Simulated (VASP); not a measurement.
Data:

```xyz
4
Lattice="4.4916 2.4824 2.4824 2.4824 4.4916 2.4824 2.4824 2.4824 4.4916" Properties=species:S:1:pos:R:3 pbc="T T T"
Fe     0.0000     0.0000     0.0000
Fe     4.7283     4.7283     4.7283
O      2.3641     2.3641     2.3641
O      7.0924     7.0924     7.0924
```
Starting moments (μB, in the order of the record's atoms Fe Fe O O): 3.4 -3.4 0.0 0.0.

These are PBE GGA with D3 dispersion (zero damping), VASP's PBE PAW potentials (set 64) (plane waves; VASP 6.6.1) values and carry that method's errors. Run with 520 eV cut-off, Gaussian smearing of 0.050 eV, potentials Fe O.

Predict the cell moment, band gap (along the path) with the smallest direct gap where there is one.

* **band gap (along the path)**: none (metal, semimetal or under 0.01 eV)
* **cell moment**: 0.00 μB

Only differences to runs with the same potentials and settings are physical.

The compound is FeO in the rock salt, AFM-II order structure. It was relaxed first, which changed the volume by -6 %.
